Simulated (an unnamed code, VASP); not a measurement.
# Cross-check of Mo10N (N/Mo(100)) between VASP and the unnamed code, part 3 of 3

One calculation is typed for both programs; each brings its own data sets. How far apart do they land? Of the first pair: The structure shown is the start of the unnamed-code relaxation below; VASP solves that cell, so the two are compared at the walk's first step.

VASP 6.6.1 and the unnamed code.

So far. Step 4 (Comparison): The forces differ by 22 meV/Å r.m.s., which is 1.5 % of the r.m.s. force of 1.457 eV/Å (both taken over all components). Where the cell holds vacuum, a pressure given here is an average over it and none of the material. Step 5 (unnamed code: relaxation, PBEsol): This is the run of step 2 again, met here at its other cell.

**6. VASP: single point, PBEsol, relaxed atoms in a fixed cell, pair 2**

Level of this step: PBEsol, no spin polarisation; plane waves and PAW (Mo_sv, N) (VASP).

The same cell, functional, mesh and smearing now go to VASP, with its own data sets.

INCAR

```
SYSTEM = Mo10N
PREC = Accurate
ENCUT = 520
EDIFF = 1E-06
NELM = 120
ISMEAR = -1
SIGMA = 0.1
LREAL = .FALSE.
ALGO = Normal
GGA = PS
NBANDS = 179
LASPH = .TRUE.
LORBIT = 11
LWAVE = .FALSE.
LCHARG = .FALSE.
ISIF = 2
LDIPOL = .TRUE.
IDIPOL = 3
DIPOL = 0.5 0.5 0.507
LVHAR = .TRUE.
GGA_COMPAT = .FALSE.
NELMDL = -8
KPAR = 4
```

POSCAR

```
Mo10N
1.0
    6.3000000000      0.0000000000      0.0000000000
    0.0000000000      6.3000000000      0.0000000000
    0.0000000000      0.0000000000     24.5534437742
Mo N
20 2
Direct
    0.0000000000      0.0000000000      0.3665473602
    0.2500000000      0.2500000000      0.4306931483
    0.0000000000      0.0000000000      0.4926959781
    0.2500000000      0.2500000000      0.5532809782
    0.0000000000      0.0000000000      0.6203413022
    0.0000000000      0.5000000000      0.3665473602
    0.2500000000      0.7500000000      0.4306931483
    0.0000000000      0.5000000000      0.4926959781
    0.2500000000      0.7500000000      0.5595000463
    0.0000000000      0.5000000000      0.6203413022
    0.5000000000      0.0000000000      0.3665473602
    0.7500000000      0.2500000000      0.4306931483
    0.5000000000      0.0000000000      0.4926959781
    0.7500000000      0.2500000000      0.5595000463
    0.5000000000      0.0000000000      0.6203413022
    0.5000000000      0.5000000000      0.3665473602
    0.7500000000      0.7500000000      0.4306931483
    0.5000000000      0.5000000000      0.4926959781
    0.7500000000      0.7500000000      0.5532809782
    0.5000000000      0.5000000000      0.6203413022
    0.2500000000      0.2500000000      0.6360409122
    0.7500000000      0.7500000000      0.6360409122
```

KPOINTS

```
Automatic mesh
0
Gamma
5 5 1
0 0 0
```

The projector-augmented-wave data sets are Mo_sv and N (PBE family, release 64).

Started as:

```bash
$ mpirun -np 4 vasp_std
```

Numbers of over 12 decimals in the logs are rounded to 6 here.

The log of the run:

```text
[banner, memory and clock lines left out]
running    4 mpi-ranks, on    1 nodes
[...]
[... a notice as in an earlier step ...]

 [... a notice as in an earlier step ...]

 LDA part: xc-table for (Slater+PW92), standard interpolation
 POSCAR, INCAR and KPOINTS ok, starting setup
[...]
entering main loop
       N       E                     dE             d eps       ncg     rms          rms(c)
DAV:   1     0.312941914917E+04    0.31294E+04   -0.18181E+05  2740   0.146E+03
DAV:   2    -0.126924690937E+03   -0.32563E+04   -0.31627E+04  2442   0.443E+02
DAV:   3    -0.260892199137E+03   -0.13397E+03   -0.12907E+03  2864   0.778E+01
DAV:   4    -0.266277706592E+03   -0.53855E+01   -0.52279E+01  2728   0.117E+01
[...]
DAV:  38    -0.239948786693E+03   -0.43862E-05   -0.29072E-07  1568   0.742E-04    0.662E-04
DAV:  39    -0.239948789389E+03   -0.26957E-05   -0.19558E-07  1504   0.564E-04    0.212E-04
DAV:  40    -0.239948789985E+03   -0.59619E-06   -0.41680E-08  1320   0.363E-04
   1 F= -.23994879E+03 E0= -.23961238E+03  d E =-.672814E+00
```

OUTCAR, selected parts (step 6):

```text
  Total      -43.5229964    -43.5229964     -8.7407982      0.0000000      0.0000000      0.0000000
  in kB      -71.5543197    -71.5543197    -14.3703771      0.0000000      0.0000000      0.0000000
  external PRESSURE =     -52.4930055 kB  Pullay stress =       0.0000000 kB

 POSITION                                       TOTAL-FORCE (eV/Angst)
 -----------------------------------------------------------------------------------
      0.00000      0.00000      9.00000         0.000000     -0.000000      1.515821
      1.57500      1.57500     10.57500         0.000000     -0.000000     -1.989263
      0.00000      0.00000     12.09738         0.000000      0.000000     -0.002797
      1.57500      1.57500     13.58495        -0.000000      0.000000     -0.021735
      0.00000      0.00000     15.23152        -0.000000      0.000000      0.038587
      0.00000      3.15000      9.00000         0.000000      0.000000      1.515821
      1.57500      4.72500     10.57500        -0.000000      0.000000     -1.134015
      0.00000      3.15000     12.09738        -0.000000     -0.000000     -0.002797
      1.57500      4.72500     13.73765         0.000000     -0.000000      0.001981
      0.00000      3.15000     15.23152        -0.000000      0.000000      0.038587
      3.15000      0.00000      9.00000         0.000000      0.000000      1.515821
      4.72500      1.57500     10.57500        -0.000000     -0.000000     -1.134015
      3.15000      0.00000     12.09738        -0.000000      0.000000     -0.002797
      4.72500      1.57500     13.73765         0.000000     -0.000000      0.001981
[...]
-----------------------------------------------------------------------------------
    total drift:                                0.000000      0.000000      0.002239

  FREE ENERGIE OF THE ION-ELECTRON SYSTEM (eV)
  ---------------------------------------------------
  free  energy   TOTEN  =      -239.9487899848 eV

  energy  without entropy=     -239.2759764116  energy(sigma->0) =     -239.61238320

[... 2 parts as in an earlier step ...]

[... 1 further part left out ...]
[key lines of the parts left out:]
E-fermi :   1.5970
```

**7. Differences**

Both answers:

```
                                   quantity  unnamed  VASP  difference
 work function, lower of the two faces (eV)    3.66  3.65        0.00
work function, higher of the two faces (eV)    4.07  4.07        0.00
```

Forces on 10 of the 22 atoms, those with the largest forces and the largest differences (eV/Å; atoms numbered as in POSCAR):

```
atom       unnamed x, y, z          VASP x, y, z
 Mo1   0.000, 0.000, 1.539   0.000, 0.000, 1.516
 Mo2  0.000, 0.000, -1.978  0.000, 0.000, -1.989
 Mo5   0.000, 0.000, 0.012   0.000, 0.000, 0.039
 Mo6   0.000, 0.000, 1.539   0.000, 0.000, 1.516
 Mo7  0.000, 0.000, -1.123  0.000, 0.000, -1.134
Mo11   0.000, 0.000, 1.539   0.000, 0.000, 1.516
Mo16   0.000, 0.000, 1.539   0.000, 0.000, 1.516
Mo17  0.000, 0.000, -1.978  0.000, 0.000, -1.989
 N21   0.000, 0.000, 0.009   0.000, 0.000, 0.040
 N22   0.000, 0.000, 0.009   0.000, 0.000, 0.040
```

The forces differ by 11 meV/Å r.m.s., which is 2.0 % of the r.m.s. force of 0.546 eV/Å (both taken over all components). Where the cell holds vacuum, a pressure given here is an average over it and none of the material.

**8. The unnamed code: relaxation, PBEsol**

This run makes the geometry at which the two programs are then compared. This pair takes another composition, Mo20N, with 21 atoms.

The structure compared here is the end of the unnamed-code relaxation.

input.yaml

```yaml
crystal:
  lattice:
    - [6.3, 0.0, 0.0]
    - [0.0, 6.3, 0.0]
    - [0.0, 0.0, 24.5534437742]
  atoms:
    - { symbol: Mo, position: [0.0, 0.0, 0.3665473602] }
    - { symbol: Mo, position: [0.25, 0.25, 0.4306931483] }
    - { symbol: Mo, position: [0.0, 0.0, 0.4921301245] }
    - { symbol: Mo, position: [0.25, 0.25, 0.5582348982] }
    - { symbol: Mo, position: [0.0, 0.0, 0.6130888975] }
    - { symbol: Mo, position: [0.0, 0.5, 0.3665473602] }
    - { symbol: Mo, position: [0.25, 0.75, 0.4306931483] }
    - { symbol: Mo, position: [0.0, 0.5, 0.4921301245] }
    - { symbol: Mo, position: [0.25, 0.75, 0.5582348982] }
    - { symbol: Mo, position: [0.0, 0.5, 0.6130888975] }
    - { symbol: Mo, position: [0.5, 0.0, 0.3665473602] }
    - { symbol: Mo, position: [0.75, 0.25, 0.4306931483] }
    - { symbol: Mo, position: [0.5, 0.0, 0.4921301245] }
    - { symbol: Mo, position: [0.75, 0.25, 0.5582348982] }
    - { symbol: Mo, position: [0.5, 0.0, 0.6130888975] }
    - { symbol: Mo, position: [0.5, 0.5, 0.3665473602] }
    - { symbol: Mo, position: [0.75, 0.75, 0.4306931483] }
    - { symbol: Mo, position: [0.5, 0.5, 0.4921301245] }
    - { symbol: Mo, position: [0.75, 0.75, 0.5582348982] }
    - { symbol: Mo, position: [0.5, 0.5, 0.6130888975] }
    - { symbol: "N", position: [0.25, 0.25, 0.6334526398] }
kpoints:
  mp_grid: { grid: [5, 5, 1] }
hamiltonian:
  xc: pbesol
scf:
  occupations: { method: fermi_dirac, width: 0.1 }
  convergence: { dr2_threshold: 1.0e-08 }
efield:
  axis: 3
  dipole_correction: true
  ramp_position: 0.97
  ramp_width: 0.06
relax:
  f_tol: 0.02
  max_steps: 60
  constraints: [{ sites: [0, 1, 5, 6, 10, 11, 15, 16] }]
output:
  bader: true
  dos: { projected: true, e_range: [-8, 4] }
  write_potential: true
  write_density: true
  volumetric_format: npy
  elf: true
```

Started as:

```bash
$ dft run input.yaml --threads 4 --pin off --max-ram 12288MiB --backend cpu --events-out ev --progress --plain --runs-dir out
```

The log of the run:

```text
[...]
Crystal: 21 atoms, lattice volume = 974.526 Å³
Basis set: ecut = 420 eV, 19079 PW (Γ), exchange–correlation on 90×90×360 points (8 copies of the dense FFT grid, shifted against one another)
Bands: 171, of which v1, the nominal top of the filled ones, is band 143 counted from 1 (142 counted from 0)
Symmetry: 8 space group operations
[...]
k-points: 6 of 25
[...]
- { symbol: N, position: [0.250000, 0.250000, 0.637161] }
--- Bader charges: 21 sites ---
  site symbol  charge [e]  shift [e]
     0     Mo     -0.0702     0.0000
     1     Mo      0.0445     0.0000
     2     Mo      0.0654     0.0000
     3     Mo      0.2993     0.0001
     4     Mo      0.2222     0.0000
     5     Mo     -0.0703     0.0000
     6     Mo      0.0355     0.0000
     7     Mo      0.0654     0.0000
[...]
17     Mo      0.0654     0.0000
    18     Mo     -0.1254     0.0001
    19     Mo      0.2221     0.0000
    20      N     -1.3550     0.0000
  estimated error of the sums over rays = 5.7e-4 e
```

Run time: 4.8 min. Hardware: 4 threads of Arm Neoverse V2, shared host; peak memory 3.6 GiB.

**9. VASP: single point, PBEsol, relaxed atoms in a fixed cell, pair 3**

The same cell, functional, mesh and smearing now go to VASP, with its own data sets.

Changes to INCAR since step 6:

```diff
@@ -1,2 +1,2 @@
-SYSTEM = Mo10N
+SYSTEM = Mo20N
 PREC = Accurate
@@ -10,3 +10,3 @@
 GGA = PS
-NBANDS = 179
+NBANDS = 176
 LASPH = .TRUE.
@@ -18,3 +18,3 @@
 IDIPOL = 3
-DIPOL = 0.5 0.5 0.507
+DIPOL = 0.5 0.5 0.5
 LVHAR = .TRUE.
```

POSCAR

```
Mo20N
1.0
    6.3000000000      0.0000000000      0.0000000000
    0.0000000000      6.3000000000      0.0000000000
    0.0000000000      0.0000000000     24.5534437742
Mo N
20 1
Direct
    0.0000000000      0.0000000000      0.3665473602
    0.2500000000      0.2500000000      0.4306931483
    0.9963127871      0.9963127871      0.4926687976
    0.2500000000      0.2500000000      0.5515516625
    0.0139906467      0.0139906467      0.6163140228
    0.0000000000      0.5000000000      0.3665473602
    0.2500000000      0.7500000000      0.4306931483
    0.9963127871      0.5036872129      0.4926687976
    0.2500000000      0.7500000000      0.5591848477
    0.0139906467      0.4860093533      0.6163140228
    0.5000000000      0.0000000000      0.3665473602
    0.7500000000      0.2500000000      0.4306931483
    0.5036872129      0.9963127871      0.4926687976
    0.7500000000      0.2500000000      0.5591848477
    0.4860093533      0.0139906467      0.6163140228
    0.5000000000      0.5000000000      0.3665473602
    0.7500000000      0.7500000000      0.4306931483
    0.5036872129      0.5036872129      0.4926687976
    0.7500000000      0.7500000000      0.5591022217
    0.4860093533      0.4860093533      0.6163140228
    0.2500000000      0.2500000000      0.6371612707
```

KPOINTS is that of step 6.

Started as:

```bash
$ mpirun -np 4 vasp_std
```

The log of the run:

```text
[banner, memory and clock lines left out]
running    4 mpi-ranks, on    1 nodes
[...]
[... a notice as in an earlier step ...]

 [... a notice as in an earlier step ...]

 LDA part: xc-table for (Slater+PW92), standard interpolation
 POSCAR, INCAR and KPOINTS ok, starting setup
[...]
entering main loop
       N       E                     dE             d eps       ncg     rms          rms(c)
DAV:   1     0.307730735039E+04    0.30773E+04   -0.17837E+05  2640   0.145E+03
DAV:   2    -0.124725967578E+03   -0.32020E+04   -0.31154E+04  2416   0.443E+02
DAV:   3    -0.247221079826E+03   -0.12250E+03   -0.11748E+03  2744   0.761E+01
DAV:   4    -0.252610309760E+03   -0.53892E+01   -0.52333E+01  2744   0.116E+01
[...]
DAV:  39    -0.228588833455E+03   -0.27327E-05   -0.24975E-07  1488   0.124E-03    0.651E-04
DAV:  40    -0.228588834539E+03   -0.10845E-05   -0.75680E-08  1240   0.513E-04    0.472E-04
DAV:  41    -0.228588835179E+03   -0.64014E-06   -0.35897E-08  1232   0.370E-04
   1 F= -.22858884E+03 E0= -.22820679E+03  d E =-.764081E+00
```

From OUTCAR (step 9):

```text
  Total      -31.3836431    -31.3836431     -8.6197914      0.0000000     -0.0000000      0.0000000
  in kB      -51.5965219    -51.5965219    -14.1714348      0.0000000     -0.0000000      0.0000000
  external PRESSURE =     -39.1214929 kB  Pullay stress =       0.0000000 kB

 POSITION                                       TOTAL-FORCE (eV/Angst)
 -----------------------------------------------------------------------------------
      0.00000      0.00000      9.00000         0.042299      0.042299      1.451372
      1.57500      1.57500     10.57500        -0.000000     -0.000000     -1.641731
      6.27677      6.27677     12.09672         0.000805      0.000805      0.002483
      1.57500      1.57500     13.54249        -0.000000     -0.000000     -0.026420
      0.08814      0.08814     15.13263        -0.014782     -0.014782      0.031545
      0.00000      3.15000      9.00000         0.042299     -0.042299      1.451372
      1.57500      4.72500     10.57500        -0.000000     -0.000000     -1.274644
      6.27677      3.17323     12.09672         0.000805     -0.000805      0.002483
      1.57500      4.72500     13.72991        -0.000000     -0.000000     -0.000015
      0.08814      3.06186     15.13263        -0.014782      0.014782      0.031545
      3.15000      0.00000      9.00000        -0.042299      0.042299      1.451372
      4.72500      1.57500     10.57500        -0.000000     -0.000000     -1.274644
      3.17323      6.27677     12.09672        -0.000805      0.000805      0.002483
      4.72500      1.57500     13.72991        -0.000000     -0.000000     -0.000015
[...]
-----------------------------------------------------------------------------------
    total drift:                                0.000000     -0.000000     -0.001375

  FREE ENERGIE OF THE ION-ELECTRON SYSTEM (eV)
  ---------------------------------------------------
  free  energy   TOTEN  =      -228.5888351792 eV

  energy  without entropy=     -227.8247538841  energy(sigma->0) =     -228.20679453

[... 1 part as in an earlier step ...]

[... 2 further parts left out ...]
[key lines of the parts left out:]
E-fermi :   1.3710
```

This run has no spin polarisation, so a moment on Mo, if there is one, isn't seen. Its electron count is odd, so without a moment it is a metal by construction.

**10. Differences**

The two programs side by side:

```
                                   quantity  unnamed  VASP  difference
 work function, lower of the two faces (eV)    4.04  4.04        0.00
work function, higher of the two faces (eV)    4.08  4.08        0.00
```

Forces on 10 of the 21 atoms, those with the largest forces and the largest differences (eV/Å; atoms numbered as in POSCAR):

```
atom        unnamed x, y, z           VASP x, y, z
 Mo1    0.042, 0.042, 1.475    0.042, 0.042, 1.451
 Mo2   0.000, 0.000, -1.632   0.000, 0.000, -1.642
 Mo5   0.001, 0.001, -0.001  -0.015, -0.015, 0.032
 Mo6   0.042, -0.042, 1.475   0.042, -0.042, 1.451
 Mo7   0.000, 0.000, -1.263   0.000, 0.000, -1.275
Mo10  0.001, -0.001, -0.001   -0.015, 0.015, 0.032
Mo11   -0.042, 0.042, 1.475   -0.042, 0.042, 1.451
Mo15  -0.001, 0.001, -0.001   0.015, -0.015, 0.032
Mo16  -0.042, -0.042, 1.475  -0.042, -0.042, 1.451
Mo17   0.000, 0.000, -1.745   0.000, 0.000, -1.760
```

The forces differ by 13 meV/Å r.m.s., which is 2.5 % of the r.m.s. force of 0.527 eV/Å (both taken over all components). Where the cell holds vacuum, a pressure given here is an average over it and none of the material.

**11. What came out**

| Property | Result |
| --- | --- |
| r.m.s. force difference (single point, PBEsol, start cell, pair 1) | 1.5 % of the r.m.s. force |
| r.m.s. force difference (single point, PBEsol, relaxed atoms in a fixed cell, pair 2) | 2.0 % of the r.m.s. force |
| r.m.s. force difference (single point, PBEsol, relaxed atoms in a fixed cell, pair 3) | 2.5 % of the r.m.s. force |

In words: The r.m.s. force difference is 2.5 % of the r.m.s. force (single point, PBEsol, relaxed atoms in a fixed cell, pair 3), within the 3 % picked in this series as the mark of a large difference. 1 further pair of this series is not shown here. How closely two codes agree says nothing of how well the functional describes the real material.

[Lines on the potential files, build, host, timing and source positions are cut from VASP's logs without a mark.]

[Logs are printed without paths, hosts, clocks, repeated set-up lines and the standing remarks that a program may print on its own settings, such as how far it seeks lower states.]

[Hosts, paths, dates, database ids (printed as entryN), source tags and the programs' standing remarks are cut or masked in the printed files.]

[VASP runs that did not converge can be left out without a line of their own.]
